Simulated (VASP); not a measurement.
**InSe: structure and properties in VASP**

Wanted: the relaxed cell of InSe and its properties. The steps: full relaxation (r2SCAN), second relaxation, single point with fields (r2SCAN), bands along the symmetry lines (r2SCAN), density of states (r2SCAN) and vibrations at Γ (r2SCAN). The start is a cell from a database of measured crystal structures.

Main program and level: VASP 6.6.1; r2SCAN; plane waves and PAW (In_d, Se).

The database entry behind the starting cell differs from later determinations by our own check (c about 1.5 % long), so it need not match the best structure at ambient conditions.

## 1. Set-up

Before any relaxation, the start is as follows. Symmetry: R3m, No. 160, trigonal system. The conventional cell has a = 4.000 Å, b = 4.000 Å, c = 25.320 Å, α = 90.00°, β = 90.00°, γ = 120.00°. Nearest to In lie 3 Se at 2.64 Å and 1 In at 2.82 Å. Nearest to In lie 3 Se at 2.63 Å and 1 In at 2.82 Å. Nearest to Se lie 3 In at 2.64 Å. Nearest to Se lie 3 In at 2.63 Å. Farther neighbours and most contacts between anions are not listed.

Structure file:

```cif
data_structure
_symmetry_space_group_name_H-M 'P 1'
_symmetry_Int_Tables_number 1
_cell_length_a 4.0000
_cell_length_b 4.0000
_cell_length_c 8.7503
_cell_angle_alpha 90.000
_cell_angle_beta 103.213
_cell_angle_gamma 120.000
_cell_volume 116.95
loop_
_atom_site_label
_atom_site_type_symbol
_atom_site_fract_x
_atom_site_fract_y
_atom_site_fract_z
_atom_site_occupancy
In1 In 0.00000 0.00000 0.00000 1
In2 In 0.22280 0.11140 0.33420 1
Se3 Se 0.23300 0.61650 0.84950 1
Se4 Se 0.65620 0.82810 0.48430 1
```

## 2. Full relaxation (r2SCAN)

The start need not lie at this functional's minimum. ISIF = 3 frees volume, shape and positions, and EDIFFG sets the threshold on forces and stress at which the search stops. r2SCAN adds the kinetic-energy density, costs more than a GGA and is run with LASPH.

The input, INCAR:

```
SYSTEM = InSe
PREC = Accurate
ENCUT = 400
EDIFF = 1E-06
NELM = 100
ISMEAR = 0
SIGMA = 0.05
LREAL = .FALSE.
ALGO = Normal
METAGGA = R2SCAN
LASPH = .TRUE.
NBANDS = 25
LORBIT = 11
LWAVE = .FALSE.
LCHARG = .FALSE.
KPAR = 4
IBRION = 2
NSW = 60
ISIF = 3
EDIFFG = -0.01
```

The input, POSCAR:

```
InSe
1.0
   -4.0000000000      0.0000000000      0.0000000000
    2.0000000000     -3.4641016152      0.0000000000
    2.0000000000      1.1547005384      8.4400000000
In Se
2 2
Direct
    0.0000000000      0.0000000000      0.0000000000
    0.2228000000      0.1114000000      0.3342000000
    0.2330000000      0.6165000000      0.8495000000
    0.6562000000      0.8281000000      0.4843000000
```

The input, KPOINTS:

```
Automatic mesh
0
Gamma
7 7 7
0 0 0
```

The projector-augmented-wave data sets are In_d and Se (PBE family, release 64).

Command:

```console
$ mpirun -np 4 vasp_std
```

The program printed:

```text
[banner, memory and clock lines left out]
running    4 mpi-ranks, on    1 nodes
 distrk:  each k-point on    1 cores,    4 groups
 distr:  one band on    1 cores,    1 groups

 POSCAR found type information on POSCAR InSe
 POSCAR found :  2 types and       4 ions
|                                                                             |
|               ----> ADVICE to this user running VASP <----                  |
|                                                                             |
|     You enforced a specific xc type in the INCAR file but a different       |
|     [... a line on the potential file left out ...]
|     I HOPE YOU KNOW WHAT YOU ARE DOING!                                     |
|                                                                             |

 LDA part: xc-table for (None), standard interpolation
 POSCAR, INCAR and KPOINTS ok, starting setup
 FFT: planning ... GRIDC
 FFT: planning ... GRID_SOFT
 FFT: planning ... GRID
 WAVECAR not read
 entering main loop
       N       E                     dE             d eps       ncg     rms          rms(c)
DAV:   1     0.245858927294E+03    0.24586E+03   -0.15362E+04  2200   0.143E+03
DAV:   2    -0.492818863102E+02   -0.29514E+03   -0.28892E+03  2280   0.368E+02
DAV:   3    -0.824658939579E+02   -0.33184E+02   -0.32695E+02  2880   0.143E+02
DAV:   4    -0.837230249717E+02   -0.12571E+01   -0.12549E+01  2559   0.305E+01
DAV:   5    -0.837928935688E+02   -0.69869E-01   -0.69861E-01  3941   0.604E+00    0.868E+00
DAV:   6    -0.764091010243E+02    0.73838E+01   -0.34281E+00  2637   0.388E+01    0.483E+00
DAV:   7    -0.764359884937E+02   -0.26887E-01   -0.85056E-01  2359   0.580E+00    0.253E+00
DAV:   8    -0.764507199093E+02   -0.14731E-01   -0.37419E-02  3282   0.223E+00    0.842E-01
DAV:   9    -0.764518124934E+02   -0.10926E-02   -0.93337E-03  2450   0.725E-01    0.333E-01
DAV:  10    -0.764519298209E+02   -0.11733E-03   -0.10262E-03  3022   0.358E-01    0.321E-01
DAV:  11    -0.764519992576E+02   -0.69437E-04   -0.75408E-05  2843   0.617E-02    0.192E-01
DAV:  12    -0.764519698937E+02    0.29364E-04   -0.17489E-04  2288   0.115E-01    0.550E-02
DAV:  13    -0.764519709177E+02   -0.10240E-05   -0.11019E-05  2748   0.246E-02    0.264E-02
DAV:  14    -0.764519709657E+02   -0.47950E-07   -0.28763E-07  1315   0.561E-03
   1 F= -.76451971E+02 E0= -.76451971E+02  d E =-.764520E+02
 curvature:   0.00 expect dE= 0.000E+00 dE for cont linesearch  0.000E+00
 trial: gam= 0.00000 g(F)=  0.558E-02 g(S)=  0.298E-01 ort = 0.000E+00 (trialstep = 0.100E+01)
 search vector abs. value=  0.354E-01
 bond charge predicted
       N       E                     dE             d eps       ncg     rms          rms(c)
DAV:   1    -0.767095158805E+02   -0.25754E+00   -0.97941E+00  2782   0.492E+01    0.356E+00
DAV:   2    -0.764971862650E+02    0.21233E+00   -0.78570E-01  2791   0.134E+01    0.128E+00
DAV:   3    -0.764604510954E+02    0.36735E-01   -0.14890E-01  2909   0.648E+00    0.449E-01
DAV:   4    -0.764598005781E+02    0.65052E-03   -0.14971E-02  2471   0.878E-01    0.420E-01
DAV:   5    -0.764596637267E+02    0.13685E-03   -0.89864E-04  3242   0.244E-01    0.342E-01
DAV:   6    -0.764595981921E+02    0.65535E-04   -0.70126E-04  2580   0.252E-01    0.195E-01
DAV:   7    -0.764595586055E+02    0.39587E-04   -0.28776E-04  2624   0.256E-01    0.527E-02
DAV:   8    -0.764595658459E+02   -0.72404E-05   -0.17571E-05  3224   0.342E-02    0.539E-02
DAV:   9    -0.764595667156E+02   -0.86968E-06   -0.20058E-05  2260   0.400E-02    0.177E-02
DAV:  10    -0.764595677164E+02   -0.10009E-05   -0.11592E-06  1549   0.114E-02    0.240E-03
DAV:  11    -0.764595675682E+02    0.14825E-06   -0.28094E-07  1172   0.585E-03
   2 F= -.76459568E+02 E0= -.76459568E+02  d E =-.759660E-02
[... from here on, the cycles between the ionic steps are left out ...]
   3 F= -.76463017E+02 E0= -.76463017E+02  d E =-.110461E-01
   4 F= -.76465223E+02 E0= -.76465223E+02  d E =-.220588E-02
   5 F= -.76466265E+02 E0= -.76466265E+02  d E =-.324800E-02
   6 F= -.76466839E+02 E0= -.76466839E+02  d E =-.382218E-02
   7 F= -.76468095E+02 E0= -.76468095E+02  d E =-.125564E-02
   8 F= -.76468595E+02 E0= -.76468595E+02  d E =-.175583E-02
   9 F= -.76469721E+02 E0= -.76469721E+02  d E =-.112621E-02
  10 F= -.76472018E+02 E0= -.76472018E+02  d E =-.342302E-02
  11 F= -.76472229E+02 E0= -.76472229E+02  d E =-.363419E-02
  12 F= -.76472842E+02 E0= -.76472842E+02  d E =-.424716E-02
  13 F= -.76472857E+02 E0= -.76472857E+02  d E =-.148788E-04
  14 F= -.76472996E+02 E0= -.76472996E+02  d E =-.153479E-03
  15 F= -.76472994E+02 E0= -.76472994E+02  d E =-.151697E-03
  16 F= -.76472995E+02 E0= -.76472995E+02  d E =-.153259E-03
  17 F= -.76472996E+02 E0= -.76472996E+02  d E =-.153788E-03
  18 F= -.76473037E+02 E0= -.76473037E+02  d E =-.413460E-04
  19 F= -.76473050E+02 E0= -.76473050E+02  d E =-.540379E-04
  20 F= -.76473050E+02 E0= -.76473050E+02  d E =-.540996E-04
  21 F= -.76473050E+02 E0= -.76473050E+02  d E =0.429275E-06
 trial-energy change:    0.000000  1 .order   -0.000006   -0.000065    0.000053
 step:   0.7319(harm=  0.8566)  dis= 0.00074  next Energy=   -76.473065 (dE=-0.147E-04)
 bond charge predicted
       N       E                     dE             d eps       ncg     rms          rms(c)
DAV:   1    -0.764731226169E+02   -0.73497E-04   -0.29247E-03  2571   0.601E-01    0.573E-02
DAV:   2    -0.764730809004E+02    0.41716E-04   -0.19799E-04  3015   0.187E-01    0.232E-02
DAV:   3    -0.764730668842E+02    0.14016E-04   -0.28433E-05  3208   0.707E-02    0.118E-02
DAV:   4    -0.764730633887E+02    0.34956E-05   -0.37733E-06  2094   0.200E-02    0.388E-03
DAV:   5    -0.764730627047E+02    0.68396E-06   -0.94081E-07  1129   0.107E-02
  22 F= -.76473063E+02 E0= -.76473063E+02  d E =-.125782E-04
 curvature:  -0.56 expect dE=-0.122E-04 dE for cont linesearch -0.330E-07
 trial: gam= 0.54340 g(F)=  0.357E-05 g(S)=  0.180E-04 ort =-0.182E-05 (trialstep = 0.139E+01)
 search vector abs. value=  0.364E-04
 reached required accuracy - stopping structural energy minimisation
```

It took 12 min on 4 MPI ranks of Intel Xeon 6975P-C (Granite Rapids), shared host; peak memory 0.98 GiB.

The logs omit lines about the potential files and the build; timing stands in the text.

From OUTCAR (step 2):

```text
ion  position               nearest neighbor table
   1  0.000  0.000  0.000-   3 2.64   3 2.64   3 2.64   2 2.82
   2  0.223  0.111  0.334-   4 2.63   4 2.63   4 2.63   1 2.82
   3  0.233  0.617  0.849-   1 2.64   1 2.64   1 2.64
   4  0.656  0.828  0.484-   2 2.63   2 2.63   2 2.63

  LATTYP: Found a trigonal (rhomboedric) cell.
 ALAT       =     8.7502533297
 COS(alpha) =     0.8955162542

 Subroutine GETGRP returns: Found  6 space group operations
 (whereof  6 operations were pure point group operations)

The static configuration has the point symmetry C_3v.

 Found     44 irreducible k-points:

   k-points           NKPTS =     44   k-points in BZ     NKDIM =     44   number of bands    NBANDS=     25

   dimension x,y,z NGX =    28 NGY =   28 NGZ =   60
   dimension x,y,z NGXF=    56 NGYF=   56 NGZF=  120

   ENCUT  =  400.0 eV  29.40 Ry    5.42 a.u.   6.52  6.52 14.27*2*pi/ulx,y,z

   NELECT =      38.0000    total number of electrons

 k-points in reciprocal lattice and weights: Automatic mesh
   0.00000000  0.00000000  0.00000000       0.003
   0.14285714 -0.00000000  0.00000000       0.017
   0.28571429  0.00000000 -0.00000000       0.017
   0.42857143  0.00000000  0.00000000       0.017
   0.00000000  0.14285714  0.00000000       0.017
   0.14285714  0.14285714 -0.00000000       0.035
   0.28571429  0.14285714 -0.00000000       0.035
   0.42857143  0.14285714 -0.00000000       0.017
   0.00000000  0.28571429 -0.00000000       0.017
[...]
0.00000000  0.00000000  0.42857143       0.006
   0.14285714 -0.00000000  0.42857143       0.017

 average (electrostatic) potential at core
       1-103.2318       2-103.2319       3 -58.8885       4 -58.8896

 E-fermi :   3.5034

 k-point     1 :       0.0000    0.0000    0.0000
  band No.  band energies     occupation
    ...
     15       2.1064      2.00000
     16       2.1084      2.00000
     17       2.1084      2.00000
     18       2.1357      2.00000
     19       2.1357      2.00000
     20       5.2719      0.00000
     21       5.9361      0.00000
     22       8.0742      0.00000
     23       8.0743      0.00000
     24       9.3430      0.00000
    ...

 k-point     2 :       0.1429   -0.0000    0.0000
  band No.  band energies     occupation
    ...
     15       1.0018      2.00000
     16       1.5743      2.00000
     17       1.8213      2.00000
     18       1.9732      2.00000
     19       2.5084      2.00000
     20       5.6920      0.00000
     21       6.5960      0.00000
     22       7.3886      0.00000
     23       8.2682      0.00000
     24       8.7373      0.00000
    ...

 k-point     3 :       0.2857    0.0000   -0.0000
  band No.  band energies     occupation
    ...
     15      -0.1083      2.00000
     16       1.1249      2.00000
     17       1.3177      2.00000
     18       1.6009      2.00000
     19       2.6153      2.00000
     20       5.5243      0.00000
     21       5.7911      0.00000
     22       7.8460      0.00000
     23       8.1064      0.00000
     24       8.3438      0.00000
    ...

  Total        0.0269282      0.0269282      0.0066706      0.0000000      0.0000000      0.0000000
  in kB        0.3532531      0.3532531      0.0875068      0.0000000      0.0000000      0.0000000
  external PRESSURE =       0.2646710 kB  Pullay stress =       0.0000000 kB

  energy-cutoff  :      400.00
  volume of cell :      122.13
      direct lattice vectors                 reciprocal lattice vectors
    -4.041297390 -0.000000000 -0.000000000    -0.247445289 -0.142862604  0.077205569
     2.020648695 -3.499866204 -0.000000000     0.000000000 -0.285725208  0.038602785
     2.020648695  1.166622068  8.634955680    -0.000000000 -0.000000000  0.115808354

 POSITION                                       TOTAL-FORCE (eV/Angst)
 -----------------------------------------------------------------------------------
      0.00000      0.00000      0.04295         0.000000      0.000000      0.006059
      0.00000     -0.00000      2.84112        -0.000000     -0.000000     -0.006092
      2.02065     -1.16662      7.41703         0.000000     -0.000000      0.000235
      0.00000     -2.33324      4.10200         0.000000     -0.000000     -0.000202
 -----------------------------------------------------------------------------------
    total drift:                                0.000012      0.000011     -0.000687

  FREE ENERGIE OF THE ION-ELECTRON SYSTEM (eV)
  ---------------------------------------------------
  free  energy   TOTEN  =       -76.4730627047 eV

  energy  without entropy=      -76.4730627047  energy(sigma->0) =      -76.47306270

 reached required accuracy - stopping structural energy minimisation

 total charge
# of ion       s       p       d       tot
------------------------------------------
    1        0.848   0.690   9.884  11.421
    2        0.848   0.690   9.884  11.422
    3        1.466   2.386   0.022   3.874
    4        1.466   2.386   0.022   3.874
--------------------------------------------------
tot          4.628   6.152  19.812  30.592

[... 3 further parts left out ...]
```

CONTCAR:

```
InSe
   1.00000000000000
    -4.0412973900602029   -0.0000000000000000   -0.0000000000000000
     2.0206486950301015   -3.4998662041040318   -0.0000000000000000
     2.0206486950301015    1.1666220680346773    8.6349556800349738
  In              Se
     2     2
Direct
     0.0033163438196955    0.0016581719098478    0.0049745157295433
     0.2193503845885633    0.1096751922942852    0.3290255768828486
     0.2393029134531390    0.6196514567265732    0.8589543701797121
     0.6500303581385968    0.8250151790692983    0.4750455372078955
```

The gap is read on the k-mesh alone, so it is an upper bound where the band edges lie off the mesh. The bonds form layers, held to each other by dispersion, which r2SCAN holds only at short range, so the spacing between them may come out too wide. The PAW data sets were made with PBE, which is usual practice but a small mismatch for other functionals. The run keeps the 6 symmetry operations of its start, so it cannot find a distortion of lower symmetry.

Step by step:

| step | energy less that of the first step (eV) | largest force (eV/Å) | pressure (GPa) | volume (Å³) |
| --- | --- | --- | --- | --- |
| 1 | 0.0000 | 0.2458 | 1.12 | 116.95 |
| 2 | -0.0076 | 0.2639 | -0.64 | 120.45 |
| 3 | -0.0110 | 0.1620 | -0.02 | 119.16 |
| 4 | -0.0133 | 0.1195 | 0.02 | 119.33 |
| 5 | -0.0143 | 0.0074 | 0.17 | 119.82 |
| 6 | -0.0149 | 0.0455 | 0.11 | 119.64 |
| 7 | -0.0161 | 0.0554 | 0.01 | 120.21 |
| 8 | -0.0166 | 0.1114 | -0.10 | 120.83 |
| 9 | -0.0178 | 0.0923 | -0.07 | 120.94 |
| 10 | -0.0200 | 0.0428 | 0.02 | 121.29 |
| 11 | -0.0203 | 0.0740 | 0.22 | 121.96 |
| 12 | -0.0209 | 0.0218 | 0.12 | 121.66 |
| 13 | -0.0209 | 0.0387 | -0.14 | 122.54 |
| 14 | -0.0210 | 0.0240 | -0.02 | 122.10 |
| 15 | -0.0210 | 0.0240 | 0.00 | 122.06 |
| 16 | -0.0210 | 0.0261 | 0.00 | 122.08 |
| 17 | -0.0210 | 0.0281 | -0.01 | 122.09 |
| 18 | -0.0211 | 0.0226 | 0.01 | 122.22 |
| 19 | -0.0211 | 0.0071 | -0.01 | 122.18 |
| 20 | -0.0211 | 0.0093 | -0.02 | 122.17 |
| 21 | -0.0211 | 0.0112 | 0.06 | 122.09 |
| 22 | -0.0211 | 0.0061 | 0.03 | 122.13 |

| conventional cell, symmetrised | before | after | change |
| --- | --- | --- | --- |
| a (Å) | 4.000 | 4.041 | +1.0 % |
| b (Å) | 4.000 | 4.041 | +1.0 % |
| c (Å) | 25.320 | 25.905 | +2.3 % |
| volume (Å³/atom) | 29.24 | 30.53 | +4.4 % |

The atoms that moved most (Å, as changes of fractional coordinates times the final cell):

| atom | dx | dy | dz | length |
| --- | --- | --- | --- | --- |
| Se3 | 0.000 | 0.000 | 0.082 | 0.082 |
| Se4 | 0.000 | 0.000 | -0.080 | 0.080 |
| In2 | 0.000 | 0.000 | -0.045 | 0.045 |
| In1 | 0.000 | 0.000 | 0.043 | 0.043 |

Final coordinates:

```xyz
4
Lattice="-4.0413 0.0000 0.0000 2.0206 -3.4999 0.0000 2.0206 1.1666 8.6350" Properties=species:S:1:pos:R:3 pbc="T T T"
In    0.0000    0.0000    0.0430
In    0.0000    0.0000    2.8411
Se    2.0206   -1.1666    7.4170
Se    0.0000   -2.3332    4.1020
```

This step gave:

| Quantity | Value |
| --- | --- |
| electrons | 38 |
| bands | 25 |
| irreducible k-points | 44 |
| symmetry operations | 6 |
| free energy (TOTEN) | -76.4731 eV |
| Fermi energy | 3.503 eV |
| pressure | 0.02647 GPa |
| metallic | no |
| valence top at k | 0, 0, 0.4286 |
| conduction bottom at k | 0, 0, 0.4286 |
| least direct gap at k | 0, 0, 0.4286 |
| SCF cycles over all ionic steps | 145 |
| gap on the k-mesh | 1.075 eV |
| least direct gap on the k-mesh | 1.075 eV |

It ends with a largest force of 0.006 eV/Å and a pressure of 0.03 GPa. The volume lies +4.4 % from that of the database's start.

[end of part 1 of 3]

[Lines on the potential files, build, host, timing and source positions are cut from VASP's logs without a mark.]

[Logs are printed without paths, hosts, clocks, repeated set-up lines and the standing remarks that a program may print on its own settings, such as how far it seeks lower states.]

[Hosts, paths, dates, database ids (printed as entryN), source tags and the programs' standing remarks are cut or masked in the printed files.]

[A measured line is paired with the nearest computed mode of its activity, which favours agreement.]

[In band tables of VASP the shares of atoms and orbitals are scaled to a sum of 1 inside the atoms' spheres.]
